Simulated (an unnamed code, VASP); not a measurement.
## Cross-check of CdF2 between VASP and the unnamed code

Aim: how closely do two programs agree when they are given the same cell, functional and k mesh? The cell is generated by rule, not measured, and may not be a known phase. The cell is taken from a series of runs on this material, whose earlier steps may have relaxed, scaled, displaced or heated it; both programs get it as it stands.

Main program and level: unnamed code; plane waves, with VASP 6.6.1 beside it; LDA.

The structure was built from a prototype and need not be the compound's stable phase.

## Step 1: The starting structure

Symmetry: P-3m1, No. 164, trigonal system. Conventional cell: a = 3.454 Å, b = 3.454 Å, c = 3.904 Å, α = 90.00°, β = 90.00°, γ = 120.00°. Cd has 6 F at 2.21 Å nearest. Nearest to F lie 3 Cd at 2.21 Å. Farther neighbours and most contacts between anions are not listed.

## Step 2: unnamed code: zone-centre phonons, LDA

The unnamed code runs on its default PAW (the set named soft_2) files.

Second derivatives magnify differences that forces hide, and they need a tight electronic threshold.

Input file input.yaml:

```yaml
crystal:
  lattice:
    - [3.4541893859, 0.0, 0.0]
    - [-1.7270946929, 2.9914157577, 0.0]
    - [0.0, 0.0, 3.9035812096]
  atoms:
    - { symbol: Cd, position: [0.0, 0.0, 0.0] }
    - { symbol: F, position: [0.3333333333, 0.6666666667, 0.246741678] }
    - { symbol: F, position: [0.6666666667, 0.3333333333, 0.753258322] }
kpoints:
  mp_grid: { grid: [9, 9, 8] }
hamiltonian:
  xc: lda
scf:
  occupations: { method: fixed }
output:
  eigenvalues: true
phonons:
  method: dfpt
  dielectric: true
  rigid_motions: translations
  raman: true
```

On the command line:

```sh
$ dft run input.yaml --threads 4 --pin off --max-ram 7168MiB --backend cpu --events-out ev --progress --plain --runs-dir out
```

Numbers of over 12 decimals in the logs are rounded to 6 here.

Output:

```text
Engine: dft, aarch64-unknown-linux-gnu
Pseudopotentials: kind: paw
Pseudopotential: Cd, paw, valence charge 20, recommended cutoff 420 eV (normal), Cd.paw
Pseudopotential: F, paw, valence charge 7, recommended cutoff 420 eV (normal), F.paw
Functional definition: SPW92
  exchange = slater_x
  correlation = pw_c
Crystal: 3 atoms, lattice volume = 40.335 Å³
Basis set: ecut = 420 eV, 781 PW (Γ), exchange–correlation on 48×48×54 points (8 copies of the dense FFT grid, shifted against one another)
Bands: 21, of which v1, the nominal top of the filled ones, is band 17 counted from 1 (16 counted from 0)
Symmetry: 12 space group operations
k-points: 185 of 648 (irreducible under 2 space group operations, time reversal used)
Non-local potential: Cd, projectors of the file, l = 0: 3, l = 1: 2, l = 2: 2, l = 3: 1
Non-local potential: F, projectors of the file, l = 0: 2, l = 1: 2, l = 2: 1
PAW form: soft (Blöchl's): semilocal exchange-correlation on the pseudo side does not see the compensation charge
PAW frozen core: Cd, regenerated for the run's functional, and the local potential with it (the file was generated under x = pbe(κ = 0.804, μ = 0.219515), c = pbe(β = 0.066725))
PAW frozen core: F, regenerated for the run's functional, and the local potential with it (the file was generated under x = pbe(κ = 0.804, μ = 0.219515), c = pbe(β = 0.066725))
PAW one-centre angular grid: Cd, 590 points (default); XC on 64 Gauss nodes
PAW one-centre angular grid: F, 110 points (default); XC on 64 Gauss nodes
Initial density: superposition of atomic densities (neutral atoms: chi_scale 0, normalization atom), corrected by the library's trained network
Initial wavefunctions: pseudopotential atomic-orbital guess
Functional: x = slater, c = lda
SCF iter   1: F=—  HF=-9706.000025 eV  |F-HF|=—  |Δ(HF+E_count)|=         —  Δρ=2.26e-2  dr2=1.50e-1  ethr=1.77e-3  ⟨swp⟩=4.5  Hψ=13967  notcnv=0  defer=362
preconditioner: auto → Resta (q_TF=auto, 2.652 Å⁻¹)  ε∞=4.4  [insulator: Δε(μ)=2.559 eV  Ē_g=16.102 eV  n_scr=20 (ndim 8)  ℏωp=29.8 eV  f_vac=0.157  ε∞_Penn≈4.4]
SCF iter   2: F=—  HF=-9705.957329 eV  |F-HF|=—  |Δ(HF+E_count)|=   4.27e-2  Δρ=5.54e-3  dr2=5.30e-3  ethr=4.41e-4  ⟨swp⟩=2.6  Hψ=7698  notcnv=0  defer=363
SCF iter   3: F=—  HF=-9705.955954 eV  |F-HF|=—  |Δ(HF+E_count)|=   1.38e-3  Δρ=2.39e-3  dr2=1.48e-3  ethr=1.56e-5  ⟨swp⟩=2.6  Hψ=6325  notcnv=0  defer=368
SCF iter   4: F=—  HF=-9705.955554 eV  |F-HF|=—  |Δ(HF+E_count)|=   4.00e-4  Δρ=5.54e-4  dr2=8.99e-5  ethr=4.35e-6  ⟨swp⟩=1.0  Hψ=3885  notcnv=0  defer=70
SCF iter   5: F=—  HF=-9705.955554 eV  |F-HF|=—  |Δ(HF+E_count)|=   2.57e-8  Δρ=1.44e-4  dr2=6.08e-6  ethr=2.64e-7  ⟨swp⟩=2.2  Hψ=5106  notcnv=0
SCF iter   6: F=—  HF=-9705.955552 eV  |F-HF|=—  |Δ(HF+E_count)|=   1.91e-6  Δρ=1.88e-5  dr2=9.22e-8  ethr=1.79e-8  ⟨swp⟩=2.2  Hψ=5957  notcnv=0
SCF iter   7: F=—  HF=-9705.955557 eV  |F-HF|=—  |Δ(HF+E_count)|=   4.97e-6  Δρ=2.54e-6  dr2=3.08e-9  ethr=2.71e-10  ⟨swp⟩=2.2  Hψ=6153  notcnv=0
SCF iter   8: F=—  HF=-9705.955557 eV  |F-HF|=—  |Δ(HF+E_count)|=  6.31e-10  Δρ=6.64e-7  dr2=2.02e-10  ethr=9.07e-12  ⟨swp⟩=2.6  Hψ=6480  notcnv=0
SCF iter   9: F=-9705.955557 eV  HF=-9705.955557 eV  |F-HF|=0.00e0  |Δ(HF+E_count)|=  5.46e-12  Δρ=1.15e-7  dr2=4.79e-12  ethr=1.00e-12  ⟨swp⟩=5.7  Hψ=17841  notcnv=0
SCF 1 converged in 9 iterations: F = -9705.955557 eV  dr2 = 4.79e-12
  greatest PAW one-centre occupation: 1.000 electrons in one spin orbital (limit 2), on the Cd atom at site 0 (counted from 0), in its partial waves of l = 0
NSCF: frozen V_eff on 4 k-points
DFPT response loops at Γ: preconditioner auto → none (the input reference at scf.mixing.eps_inf says where Resta's filter doesn't serve); β = 0.50; Broyden in place of MSR1
── the response to a field inside a basis, on 10×10×8 k-points: an SCF that follows is theirs, and a resumed run solves both again ──
Bands: 18, of which v1, the nominal top of the filled ones, is band 17 counted from 1 (16 counted from 0)
k-points: 220 of 800 (irreducible under 4 space group operations)
Initial density: handed on by an earlier stage of this run
Initial wavefunctions: pseudopotential atomic-orbital guess (no wavefunctions were taken with the density)
Eigensolver: Dense (220 Hₖ)
SCF iter   1: F=—  HF=-9705.957164 eV  |F-HF|=—  |Δ(HF+E_count)|=         —  Δρ=1.06e-3  dr2=7.06e-5  ethr=1.00e-1
preconditioner: auto → Resta (q_TF=auto, 2.652 Å⁻¹)  ε∞=7.0  [insulator: Δε(μ)=2.982 eV  Ē_g=12.174 eV  n_scr=20 (ndim 8)  ℏωp=29.8 eV  f_vac=0.145  ε∞_Penn≈7.0]
SCF iter   2: F=—  HF=-9705.957137 eV  |F-HF|=—  |Δ(HF+E_count)|=   2.74e-5  Δρ=4.37e-4  dr2=1.91e-5  ethr=2.08e-7
SCF iter   3: F=—  HF=-9705.957133 eV  |F-HF|=—  |Δ(HF+E_count)|=   4.25e-6  Δρ=1.95e-4  dr2=2.84e-6  ethr=5.63e-8
SCF iter   4: F=—  HF=-9705.957132 eV  |F-HF|=—  |Δ(HF+E_count)|=   9.13e-7  Δρ=8.46e-6  dr2=1.18e-8  ethr=8.34e-9
SCF iter   5: F=—  HF=-9705.957132 eV  |F-HF|=—  |Δ(HF+E_count)|=  2.49e-10  Δρ=2.47e-6  dr2=1.54e-9  ethr=3.47e-11
SCF iter   6: F=—  HF=-9705.957132 eV  |F-HF|=—  |Δ(HF+E_count)|=  2.96e-10  Δρ=5.76e-7  dr2=1.85e-10  ethr=4.54e-12
SCF iter   7: F=-9705.957132 eV  HF=-9705.957132 eV  |F-HF|=3.64e-12  |Δ(HF+E_count)|=    0.00e0  Δρ=1.40e-7  dr2=1.18e-11  ethr=1.00e-12
SCF 1 converged in 7 iterations: F = -9705.957132 eV  dr2 = 1.18e-11
DFPT response loops at Γ: mixed as the last ones told, above
DFPT response loops at Γ: mixed as the last ones told, above
DFPT response loops at Γ: mixed as the last ones told, above
SCF converged after 9 iterations
Free energy (F): -9705.955557 eV
Harris-Foulkes:  -9705.955557 eV  (|F-HF|=0.00e0)
Internal energy: -9705.955557 eV  (E = F + TS)
E sigma→0 (E₀):  -9705.955557 eV
Fermi energy:    5.688787 eV
--- Per-component energies (eV) ---
  E_band       = -511.048464
  E_kinetic    = 915.455860
  E_local      = -4443.857409  (includes V_loc(G=0)·N_el)
  E_nonlocal   = 195.869974
  E_hartree    = 1961.501319
  E_xc         = -330.021624
  E_vxc        = -421.393233  (∫ρ·V_xc dr)
  E_paw        = -4325.315002  (= ΣΔE_a)
  E_vpaw       = -680.130375  (= ΣTr[D̂ρ^β])
  E_aug_tail   = 0.004007  (compensation charges beyond the density's cutoff)
  E_ewald      = -3680.585753
  E_core_change = 0.993072  (= ΣΔE_core)
  E_smearing   = -0.000000  (= −TS)
  E_closure    = 0.000000  (closes the sum)
  Σ components = -9705.955557   (vs F -9705.955557, Δ=0.00e0)
--- Band table (eV; the first three rows and the last of 185) ---
  k-point 0: bands = [... 13 lower, 4.0821, 4.9820, 5.4405, 5.4405, 8.4840, 15.3605, 20.4008, 20.4008]
  k-point 1: bands = [... 13 lower, 4.0442, 4.7692, 5.4809, 5.4809, 8.7903, 15.0398, 20.4589, 20.4589]
  k-point 2: bands = [... 13 lower, 3.9595, 4.3206, 5.5725, 5.5725, 9.5335, 14.2067, 20.6164, 20.6164]
  k-point 184: bands = [... 13 lower, 3.4971, 4.0101, 4.9676, 5.5816, 13.1621, 14.3152, 17.3996, 19.1765]
--- Phonons (Γ-DFPT): 4 representative perturbations + reference, on 185 of 648 k-points (Σ response iterations 16) ---
  k mesh reduced under 2 symmetry operations, with k and −k counted as one. Each operation leaves every solved perturbation unchanged. A smaller set is not considered because the run solves the response to a homogeneous field
  ASR residual: 4.052e-5 → 0.000e0 eV/Å²; symmetrization residual: 3.319e-6 eV/Å²
  ASR residual per site (eV/Å²): 3.18e-5 4.05e-5 4.05e-5
  Γ frequencies (cm⁻¹): 0.00 0.00 0.00 220.90 275.67 275.67 291.05 291.05 321.68
  ε∞ (high-frequency dielectric tensor):
        2.985351     0.000000     0.000000
        0.000000     2.985351     0.000000
        0.000000     0.000000     2.502620
  ε⁰ (static dielectric tensor: ions relaxed, cell fixed):
        6.345030     0.000000    -0.000000
        0.000000     6.345030    -0.000000
       -0.000000    -0.000000     5.179039
  ε⁰ − ε∞ (ionic part):
        3.359679     0.000000    -0.000000
        0.000000     3.359679    -0.000000
       -0.000000    -0.000000     2.676420
  softest optical mode at Γ: 220.90 cm⁻¹; the repairs (sum rule, projections) moved no ω² at Γ by more than (1.00 cm⁻¹)²
  Born effective charges Z* (e; rows j = field, columns β = displacement):
    site 0:
         2.57393    0.00000   -0.00000
         0.00000    2.57393   -0.00000
        -0.00000   -0.00000    1.74358
    site 1:
        -1.28696   -0.00000    0.00000
        -0.00000   -1.28696    0.00000
         0.00000    0.00000   -0.87179
    site 2:
        -1.28696   -0.00000    0.00000
        -0.00000   -1.28696    0.00000
         0.00000    0.00000   -0.87179
  Z* charge neutrality: 3.701e-5 e pre-enforcement
  k-mesh period / interband length: 31.2 Å / 1.32 Å = 23.71 at k = (0.0000, 0.0000, 0.0000), direct gap 3.044 eV — 14 or more, which is no proof of convergence
  Raman tensors (in the event stream and the table raman_tensors.tsv): an entry may err by 6.9e-3 Å², one of the second-order susceptibility by 4.4e-21 pm/V (basis, points and sum rule); their sum over the sites missed zero by 4.441e-16 Å² ahead of its enforcement
  optical modes at Γ without the LO–TO term, one row a degenerate level:
      ω (cm⁻¹)  modes    IR ((D/Å)²/amu)  static Raman (Å⁴/amu)  depolarisation
        220.90      1             2.4698                 0.0000               —
        275.67      2             0.0000                 2.7302           0.750
        291.05      2            10.7645                 0.0000               —
        321.68      1             0.0000                16.0342           0.014
  optical modes at Γ + LO–TO along q̂ = [1.0000, 0.0000, 0.0000]:
      ω (cm⁻¹)  modes    IR ((D/Å)²/amu)  static Raman (Å⁴/amu)  depolarisation
        220.90      1             2.4698                 0.0000               —
        275.67      2             0.0000                 2.7302           0.750
        291.05      1             5.3823                 0.0000               —
        321.68      1             0.0000                16.0342           0.014
        424.32      1             5.3823                 0.0000               —
  optical modes at Γ + LO–TO along q̂ = [0.0000, 1.0000, 0.0000]:
      ω (cm⁻¹)  modes    IR ((D/Å)²/amu)  static Raman (Å⁴/amu)  depolarisation
        220.90      1             2.4698                 0.0000               —
        275.67      2             0.0000                 2.7302           0.750
        291.05      1             5.3823                 0.0000               —
        321.68      1             0.0000                16.0342           0.014
        424.32      1             5.3823                 0.0000               —
  optical modes at Γ + LO–TO along q̂ = [0.0000, 0.0000, 1.0000]:
      ω (cm⁻¹)  modes    IR ((D/Å)²/amu)  static Raman (Å⁴/amu)  depolarisation
        275.67      2             0.0000                 2.7302           0.750
        291.05      2            10.7645                 0.0000               —
        317.77      1             2.4698                 0.0000               —
        321.68      1             0.0000                16.0342           0.014
```

Run time: 6.5 min. Hardware: 4 threads of Arm Neoverse V2, shared host.

[end of part 1 of 3]

[Lines on the potential files, build, host, timing and source positions are cut from VASP's logs without a mark.]

[Logs are printed without paths, hosts, clocks, repeated set-up lines and the standing remarks that a program may print on its own settings, such as how far it seeks lower states.]

[Hosts, paths, dates, database ids (printed as entryN), source tags and the programs' standing remarks are cut or masked in the printed files.]

[VASP runs that did not converge can be left out without a line of their own.]
